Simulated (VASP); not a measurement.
# Ag(110): what the settings do to the work function, part 5 of 5

Wanted: the error that each setting leaves in the work function or ionisation potential of Ag(110).

VASP 6.6.1, plane waves and PAW; the level of theory is named at each step.

So far, highest filled level below the vacuum (eV): step 2 (the base run, PBEsol) 4.22; step 12 (a lower cutoff, ENCUT 280, PBEsol) 4.23; step 13 (another smearing width, SIGMA 0.02, PBEsol) 4.23; step 14 (another smearing width, SIGMA 0.4, PBEsol) 4.22; step 15 (another level, functional LDA, disp none) 4.53.

### Step 17. Another level, functional RPBE, disp none

This step: RPBE; plane waves and PAW (Ag) (VASP 6.6.1).

The input, INCAR:

```
SYSTEM = Ag
PREC = Normal
ENCUT = 350
EDIFF = 1E-06
NELM = 120
ISMEAR = 1
SIGMA = 0.1
LREAL = .FALSE.
ALGO = Normal
GGA = RP
NBANDS = 47
LORBIT = 11
LWAVE = .FALSE.
LCHARG = .FALSE.
KPAR = 4
IDIPOL = 3
LDIPOL = .TRUE.
DIPOL = 0.5 0.5 0.5
LVHAR = .TRUE.
LVACPOTAV = .TRUE.
```

The input, POSCAR:

```
Ag
1.0
    4.0900000000      0.0000000000      0.0000000000
    0.0000000000      2.8920667351      0.0000000000
    0.0000000000      0.0000000000     26.6762002052
Ag
7
Direct
    0.0000000000      0.0000000000      0.3373793843
    0.5000000000      0.5000000000      0.3915862562
    0.0000000000      0.0000000000      0.4457931281
    0.5000000000      0.5000000000      0.5000000000
    0.0000000000      0.0000000000      0.5542068719
    0.5000000000      0.5000000000      0.6084137438
    0.0000000000      0.0000000000      0.6626206157
```

The input, KPOINTS:

```
Automatic mesh
0
Gamma
6 9 1
0 0 0
```

The projector-augmented-wave data sets are Ag (PBE family, release 64).

The run is started by

```sh
$ mpirun -np 4 vasp_std
```

Output:

```text
[... set-up lines as in an earlier step ...]
 entering main loop
       N       E                     dE             d eps       ncg     rms          rms(c)
DAV:   1     0.406528839900E+03    0.40653E+03   -0.28990E+04  1928   0.103E+03
DAV:   2    -0.557707121609E+00   -0.40709E+03   -0.38342E+03  2127   0.258E+02
DAV:   3    -0.152560374062E+02   -0.14698E+02   -0.14422E+02  2106   0.489E+01
DAV:   4    -0.154574394317E+02   -0.20140E+00   -0.20130E+00  2194   0.595E+00
[...]
DAV:  21    -0.142445559510E+02   -0.17236E-05   -0.39288E-08  1193   0.514E-04    0.130E-04
DAV:  22    -0.142445573450E+02   -0.13939E-05   -0.25996E-08  1200   0.431E-04    0.637E-05
DAV:  23    -0.142445577087E+02   -0.36377E-06   -0.67727E-09  1235   0.232E-04
 [... a notice as in an earlier step ...]

   1 F= -.14244558E+02 E0= -.14244164E+02  d E =-.118111E-02
```

Wall time 65 s (4 MPI ranks of AMD EPYC 7571, shared host); peak memory 0.92 GiB.

OUTCAR, selected parts (step 17):

```text
  Total        3.5194863      3.1791678      3.0821376      0.0000000      0.0000000      0.0000000
  in kB       17.8703999     16.1424126     15.6497361      0.0000000      0.0000000      0.0000000
  external PRESSURE =      16.5541829 kB  Pullay stress =       0.0000000 kB

 POSITION                                       TOTAL-FORCE (eV/Angst)
 -----------------------------------------------------------------------------------
      0.00000      0.00000      9.00000         0.000000      0.000000     -0.202089
      2.04500      1.44603     10.44603        -0.000000      0.000000     -0.368493
      0.00000      0.00000     11.89207         0.000000      0.000000     -0.012190
      2.04500      1.44603     13.33810         0.000000      0.000000      0.000000
      0.00000      0.00000     14.78413         0.000000      0.000000      0.012190
      2.04500      1.44603     16.23017         0.000000      0.000000      0.368493
      0.00000      0.00000     17.67620         0.000000      0.000000      0.202089
 -----------------------------------------------------------------------------------
    total drift:                                0.000000      0.000000      0.000000

  FREE ENERGIE OF THE ION-ELECTRON SYSTEM (eV)
  ---------------------------------------------------
  free  energy   TOTEN  =       -14.2445577087 eV

  energy  without entropy=      -14.2433765988  energy(sigma->0) =      -14.24416401

[... 2 parts as in an earlier step ...]

[... 1 further part left out ...]
[key lines of the parts left out:]
E-fermi :   0.8477
```

Against the base run its depth below the vacuum changes by -0.32 eV.

### Step 18. Another level, functional optB88-vdW, disp nonlocal

This step: optB88-vdW; plane waves and PAW (Ag) (VASP 6.6.1).

Edit INCAR of step 17 so:

```diff
@@ -9,3 +9,8 @@
 ALGO = Normal
-GGA = RP
+GGA = BO
+AGGAC = 0
+LUSE_VDW = .TRUE.
+PARAM1 = 0.1833333333
+PARAM2 = 0.22
+LASPH = .TRUE.
 NBANDS = 47
```

POSCAR is that of step 17.

KPOINTS is that of step 17.

The run is started by

```sh
$ mpirun -np 4 vasp_std
```

Output:

```text
[banner, memory and clock lines left out]
running    4 mpi-ranks, on    1 nodes
[...]
|                                                                             |
|               ----> ADVICE to this user running VASP <----                  |
|                                                                             |
|     You have switched on vdW-DFT.                                           |
|     This routine was written and supplied by Jiri Klimes. We recommend      |
|     that you carefully read and cite the following publications:            |
|       J. Klimes, D.R. Bowler, A. Michelides                                 |
|          J. Phys.: Cond Matt. 22 022201 (2010)                              |
|       J. Klimes, D.R. Bowler, A. Michelides                                 |
|          Phys. Rev. B. 83, 195131 (2011)                                    |
|     and references therein.                                                 |
|                                                                             |

 [... a notice as in an earlier step ...]

 LDA part: xc-table for (Slater+PW92), standard interpolation
 POSCAR, INCAR and KPOINTS ok, starting setup
[...]
entering main loop
       N       E                     dE             d eps       ncg     rms          rms(c)
DAV:   1     0.426611617231E+03    0.42661E+03   -0.28823E+04  1904   0.103E+03
DAV:   2     0.177797533033E+02   -0.40883E+03   -0.38446E+03  2149   0.257E+02
DAV:   3     0.281025643197E+01   -0.14969E+02   -0.14701E+02  2113   0.492E+01
DAV:   4     0.260163789086E+01   -0.20862E+00   -0.20852E+00  2204   0.603E+00
[...]
DAV:  41     0.408802629405E+01    0.16669E-04   -0.10517E-05  1880   0.235E-02    0.174E-03
DAV:  42     0.408802135603E+01   -0.49380E-05   -0.44587E-06  1696   0.126E-02    0.159E-03
DAV:  43     0.408802083094E+01   -0.52509E-06   -0.31688E-06  1704   0.126E-02
 [... a notice as in an earlier step ...]

   1 F= 0.40880208E+01 E0= 0.40880423E+01  d E =-.643589E-04
```

Elapsed: 5.5 min, on 4 MPI ranks; peak memory 1.8 GiB.

OUTCAR, selected parts (step 18):

```text
  Total       -0.2516474     -0.9536127      0.2176233      0.0000000      0.0000000      0.0000000
  in kB       -1.2777546     -4.8420248      1.1049950      0.0000000      0.0000000      0.0000000
  external PRESSURE =      -1.6715948 kB  Pullay stress =       0.0000000 kB

 POSITION                                       TOTAL-FORCE (eV/Angst)
 -----------------------------------------------------------------------------------
      0.00000      0.00000      9.00000        -0.000000      0.000000      0.104845
      2.04500      1.44603     10.44603        -0.000000      0.000000     -0.302851
      0.00000      0.00000     11.89207        -0.000000      0.000000      0.027908
      2.04500      1.44603     13.33810        -0.000000      0.000000      0.000000
      0.00000      0.00000     14.78413        -0.000000      0.000000     -0.027908
      2.04500      1.44603     16.23017        -0.000000      0.000000      0.302851
      0.00000      0.00000     17.67620         0.000000      0.000000     -0.104845
 -----------------------------------------------------------------------------------
    total drift:                               -0.000000      0.000000      0.000000

  FREE ENERGIE OF THE ION-ELECTRON SYSTEM (eV)
  ---------------------------------------------------
  free  energy   TOTEN  =         4.0880208309 eV

  energy  without entropy=        4.0880851898  energy(sigma->0) =        4.08804228

[... 2 parts as in an earlier step ...]

[... 1 further part left out ...]
[key lines of the parts left out:]
E-fermi :   0.4296
```

Against the base run its depth below the vacuum changes by +0.19 eV.

### Step 19. Another level, functional r2SCAN, disp none

This step: r2SCAN; plane waves and PAW (Ag) (VASP 6.6.1).

Edit INCAR of step 18 so:

```diff
@@ -9,7 +9,3 @@
 ALGO = Normal
-GGA = BO
-AGGAC = 0
-LUSE_VDW = .TRUE.
-PARAM1 = 0.1833333333
-PARAM2 = 0.22
+METAGGA = R2SCAN
 LASPH = .TRUE.
```

POSCAR is that of step 18.

KPOINTS is that of step 18.

The run is started by

```sh
$ mpirun -np 4 vasp_std
```

Output:

```text
[banner, memory and clock lines left out]
running    4 mpi-ranks, on    1 nodes
[...]
[... a notice as in an earlier step ...]

 LDA part: xc-table for (None), standard interpolation
 POSCAR, INCAR and KPOINTS ok, starting setup
[...]
entering main loop
       N       E                     dE             d eps       ncg     rms          rms(c)
DAV:   1     0.260533247497E+03    0.26053E+03   -0.29336E+04  1936   0.104E+03
DAV:   2    -0.157352715499E+03   -0.41789E+03   -0.39611E+03  2136   0.263E+02
DAV:   3    -0.172135537833E+03   -0.14783E+02   -0.14502E+02  2098   0.504E+01
DAV:   4    -0.172352749300E+03   -0.21721E+00   -0.21710E+00  2278   0.623E+00
[...]
DAV:  21    -0.147951848610E+03   -0.72894E-05   -0.81456E-07  1294   0.705E-03    0.140E-04
DAV:  22    -0.147951851157E+03   -0.25464E-05   -0.32925E-07  1277   0.424E-03    0.182E-04
DAV:  23    -0.147951850399E+03    0.75711E-06   -0.26921E-07  1222   0.435E-03
 [... a notice as in an earlier step ...]

   1 F= -.14795185E+03 E0= -.14795183E+03  d E =-.480284E-04
```

The job ended after 3.6 min (4 MPI ranks; peak memory 0.98 GiB).

OUTCAR, selected parts (step 19):

```text
  Total       -1.4359426     -2.2904721     -1.0220498     -0.0000000      0.0000000      0.0000000
  in kB       -7.2910834    -11.6300075     -5.1895183     -0.0000000      0.0000000      0.0000000
  external PRESSURE =      -8.0368697 kB  Pullay stress =       0.0000000 kB

 POSITION                                       TOTAL-FORCE (eV/Angst)
 -----------------------------------------------------------------------------------
      0.00000      0.00000      9.00000        -0.000000     -0.000000      0.247385
      2.04500      1.44603     10.44603         0.000000      0.000000     -0.296609
      0.00000      0.00000     11.89207        -0.000000     -0.000000     -0.002386
      2.04500      1.44603     13.33810        -0.000000     -0.000000      0.000000
      0.00000      0.00000     14.78413        -0.000000     -0.000000      0.002386
      2.04500      1.44603     16.23017         0.000000     -0.000000      0.296609
      0.00000      0.00000     17.67620        -0.000000     -0.000000     -0.247385
 -----------------------------------------------------------------------------------
    total drift:                               -0.000000      0.000000      0.000000

  FREE ENERGIE OF THE ION-ELECTRON SYSTEM (eV)
  ---------------------------------------------------
  free  energy   TOTEN  =      -147.9518503994 eV

  energy  without entropy=     -147.9518023710  energy(sigma->0) =     -147.95183439

[... 2 parts as in an earlier step ...]

[... 1 further part left out ...]
[key lines of the parts left out:]
E-fermi :   0.6982
```

Against the base run its depth below the vacuum changes by -0.17 eV.

### Step 20. The series together

Times are for 4 MPI ranks of AMD EPYC 7571, shared host. The runs compared:

| no. | functional | highest filled level below the vacuum (eV) | time | memory (GiB) |
| --- | --- | --- | --- | --- |
| 1 | LDA | 4.526 | 65 s | 0.85 |
| 2 | PBE | 4.104 | 65 s | 0.91 |
| 3 | RPBE | 3.906 | 65 s | 0.92 |
| 4 | optB88-vdW | 4.417 | 5.5 min | 1.8 |
| 5 | r2SCAN | 4.050 | 3.6 min | 0.98 |

### Step 21. With spin orbit coupling

This step: PBEsol, spin-orbit coupling; plane waves and PAW (Ag) (VASP 6.6.1).

For heavy elements spin-orbit coupling shifts the highest filled levels.

Edit INCAR of step 19 so:

```diff
@@ -9,5 +9,10 @@
 ALGO = Normal
-METAGGA = R2SCAN
+GGA = PS
+LNONCOLLINEAR = .TRUE.
+MAGMOM = 0 0 0 0 0 0 0 0 0 0 0 0 0 0 0 0 0 0 0 0 0
+NBANDS = 94
+GGA_COMPAT = .FALSE.
 LASPH = .TRUE.
-NBANDS = 47
+LSORBIT = .TRUE.
+LMAXMIX = 4
 LORBIT = 11
```

POSCAR is that of step 19.

KPOINTS is that of step 19.

The run is started by

```sh
$ mpirun -np 4 vasp_ncl
```

Output:

```text
[... set-up lines as in an earlier step ...]
 entering main loop
       N       E                     dE             d eps       ncg     rms          rms(c)
DAV:   1     0.404501248076E+03    0.40450E+03   -0.29079E+04  3896   0.104E+03
DAV:   2    -0.705387025393E+01   -0.41156E+03   -0.38917E+03  4218   0.262E+02
DAV:   3    -0.234583220211E+02   -0.16404E+02   -0.16032E+02  4142   0.506E+01
DAV:   4    -0.237157769391E+02   -0.25745E+00   -0.25689E+00  4324   0.642E+00
[...]
DAV:  23    -0.215595060987E+02   -0.17138E-05   -0.26068E-08  2346   0.533E-04    0.113E-04
DAV:  24    -0.215595072023E+02   -0.11036E-05   -0.14651E-08  2366   0.239E-04    0.523E-05
DAV:  25    -0.215595076815E+02   -0.47918E-06   -0.58888E-09  2344   0.173E-04
 [... a notice as in an earlier step ...]

   1 F= -.21559508E+02 E0= -.21558722E+02  d E =-.235745E-02  mag=    -0.0000    -0.0000     0.0000
```

Wall time 5.5 min (4 MPI ranks); peak memory 2.5 GiB; 22 min of CPU time.

From OUTCAR (step 21):

```text
  Total       -4.5028278     -5.2945436     -3.7961452     -0.0000000      0.0000000      0.0000000
  in kB      -22.8633749    -26.8833583    -19.2751519     -0.0000000      0.0000000      0.0000000
  external PRESSURE =     -23.0072950 kB  Pullay stress =       0.0000000 kB

 POSITION                                       TOTAL-FORCE (eV/Angst)
 -----------------------------------------------------------------------------------
      0.00000      0.00000      9.00000         0.000000     -0.000000      0.489784
      2.04500      1.44603     10.44603         0.000000      0.000000     -0.196681
      0.00000      0.00000     11.89207         0.000000     -0.000000     -0.017491
      2.04500      1.44603     13.33810         0.000000     -0.000000      0.000000
      0.00000      0.00000     14.78413         0.000000     -0.000000      0.017491
      2.04500      1.44603     16.23017         0.000000     -0.000000      0.196681
      0.00000      0.00000     17.67620         0.000000     -0.000000     -0.489784
 -----------------------------------------------------------------------------------
    total drift:                               -0.000000      0.000000      0.000000

  FREE ENERGIE OF THE ION-ELECTRON SYSTEM (eV)
  ---------------------------------------------------
  free  energy   TOTEN  =       -21.5595076815 eV

  energy  without entropy=      -21.5571502305  energy(sigma->0) =      -21.55872186

 magnetization (x)
# of ion       s       p       d       tot
------------------------------------------
    1        0.000   0.000   0.000   0.000
    2        0.000   0.000   0.000   0.000
    3        0.000   0.000   0.000   0.000
    4        0.000   0.000   0.000   0.000
    5        0.000   0.000   0.000   0.000
    6        0.000   0.000   0.000   0.000
    7        0.000   0.000   0.000   0.000
--------------------------------------------------
tot          0.000   0.000   0.000   0.000

 magnetization (y)
# of ion       s       p       d       tot
------------------------------------------
    1        0.000   0.000   0.000   0.000
    2        0.000   0.000   0.000   0.000
    3        0.000   0.000   0.000   0.000
    4        0.000   0.000   0.000   0.000
    5        0.000   0.000   0.000   0.000
    6        0.000   0.000   0.000   0.000
    7        0.000   0.000   0.000   0.000
--------------------------------------------------
tot          0.000   0.000   0.000   0.000

 magnetization (z)
# of ion       s       p       d       tot
------------------------------------------
    1        0.000   0.000   0.000   0.000
    2       -0.000   0.000   0.000  -0.000
    3        0.000   0.000   0.000   0.000
    4        0.000  -0.000   0.000  -0.000
    5        0.000   0.000   0.000   0.000
    6        0.000   0.000  -0.000  -0.000
    7        0.000  -0.000   0.000  -0.000
--------------------------------------------------
tot         -0.000  -0.000   0.000  -0.000

[... 1 part as in an earlier step ...]

[... 2 further parts left out ...]
[key lines of the parts left out:]
E-fermi :   0.4963
```

LASPH is switched on together with spin-orbit coupling, so the change from the scalar run holds both.

This step gave:

```
electronic cycles                          : 25
free energy (TOTEN)                        : -21.56 eV
energy at zero smearing                    : -21.56 eV
Fermi energy                               : 0.4963 eV
vacuum levels                              : 4.725, 4.725 eV
work functions of the upper and lower face : 4.229, 4.229 eV
highest filled level below the vacuum      : 4.229 eV
```

Against the base run its depth below the vacuum changes by +0.00 eV.

### Step 22. All levels side by side

Times are for 4 MPI ranks of AMD EPYC 7571, shared host. Results by setting:

| no. | run | electronic cycles | bands | free energy (TOTEN) (eV) | pressure (GPa) | eigenvalues first band | time | memory (GiB) |
| --- | --- | --- | --- | --- | --- | --- | --- | --- |
| 1 | base run | 24 | 47 | -21.37 | -2.253 | 28 | 75 s | 0.91 |
| 2 | series over the cutoff | 20 | 47 | -20.85 | -15.34 | 28 | 27 s | 0.58 |
| 3 | series over the cutoff | 23 | 47 | -21.44 | -1.849 | 28 | 45 s | 0.76 |
| 4 | series over the smearing | 24 | 47 | -21.37 | -2.239 | 28 | 69 s | 0.92 |
| 5 | series over the smearing | 24 | 47 | -21.38 | -2.268 | 28 | 69 s | 0.91 |
| 6 | with spin orbit coupling | 25 | 94 | -21.56 | -2.301 | 67 | 5.5 min | 2.5 |

### Step 23. All runs together

This step: slab, study of settings, base PBEsol; plane waves and PAW (VASP 6.6.1).

No new run; the numbers come from the runs before.

This step gave:

```
highest filled level below the vacuum : 4.224 eV
```

Energies of other functionals are not comparable and are left out. All runs:

| change from the base run | level below the vacuum (eV) | shift (eV) | energy change (meV/atom) | core seconds |
| --- | --- | --- | --- | --- |
| base | 4.224 | 0 | 0 | 300.4 |
| mesh 3 x 3 | 4.171 | -0.053 | -64.2 | 66.4 |
| mesh 3 x 6 | 4.287 | 0.063 | 36.8 | 112 |
| mesh 9 x 12 | 4.259 | 0.035 | 4.6 | 432 |
| vacuum 5 A | - | - | 9.5 | 100 |
| vacuum 8 A | 4.161 | -0.062 | 1 | 136 |
| vacuum 24 A | 4.226 | 0.002 | -0.1 | 328 |
| cutoff 210 eV | 4.249 | 0.025 | 74.7 | 108 |
| cutoff 280 eV | 4.23 | 0.006 | -9.7 | 180 |
| smearing 0.02 eV | 4.229 | 0.005 | 0.2 | 276 |
| smearing 0.4 eV | 4.218 | -0.005 | -0.7 | 276 |
| LDA | 4.526 | 0.302 | - | 260 |
| PBE | 4.104 | -0.12 | - | 260 |
| RPBE | 3.906 | -0.318 | - | 260 |
| optB88-vdW | 4.417 | 0.194 | - | 1320 |
| r2SCAN | 4.05 | -0.174 | - | 868.4 |
| spin-orbit coupling | 4.229 | 0.005 | - | 1328 |

### Step 24. Outcome

```json
{
 "highest filled level below the vacuum": "4.22 eV"
}
```

In words: The base run puts the highest filled level 4.22 eV below the vacuum at the upper face. Among the meshes tried the largest shift is 0.06 eV (mesh 3 x 6, at 0.37 times the cost). Among the vacuum widths the largest shift is -0.06 eV (vacuum 8 A, at 0.45 times the cost). Among the lower cutoffs the largest shift is 0.03 eV (cutoff 210 eV, at 0.36 times the cost). The smearing widths shift it by about 0.01 eV or less. With vacuum 5 A no flat vacuum forms, so no level is given there, and the line on vacuum widths holds for the others alone. The densest mesh still moves the level by 0.04 eV, so the base mesh is converged no better than that. The functionals span 0.62 eV, from RPBE to LDA. Where the program printed no vacuum level, the number is read from the planar average about a third of the way across the gap. The program warns that it found no field-free region at its default tolerance, also in runs whose level could not be checked against a flat part of the potential; that adds doubt to those levels. The thickness of the slab was not varied, and the small cell can't reconstruct. The run with spin-orbit coupling also switches on LASPH, which the base run lacks. Costs come from a shared host, and the base run also writes a finer density of states, so small ratios mean little. All runs hold the atoms as cut and share one family of PAW data sets, so relaxation and each functional's own lattice are left out. LASPH is on in the runs with optB88-vdW and r2SCAN and off in those with LDA, PBE, PBEsol and RPBE, so these rows differ in more than the functional.

[Lines on the potential files, build, host, timing and source positions are cut from VASP's logs without a mark.]

[Logs are printed without paths, hosts, clocks, repeated set-up lines and the standing remarks that a program may print on its own settings, such as how far it seeks lower states.]

[Hosts, paths, dates, database ids (printed as entryN), source tags and the programs' standing remarks are cut or masked in the printed files.]

[Runs that stopped without an error message from VASP are left out.]

[In band tables of VASP the shares of atoms and orbitals are scaled to a sum of 1 inside the atoms' spheres.]
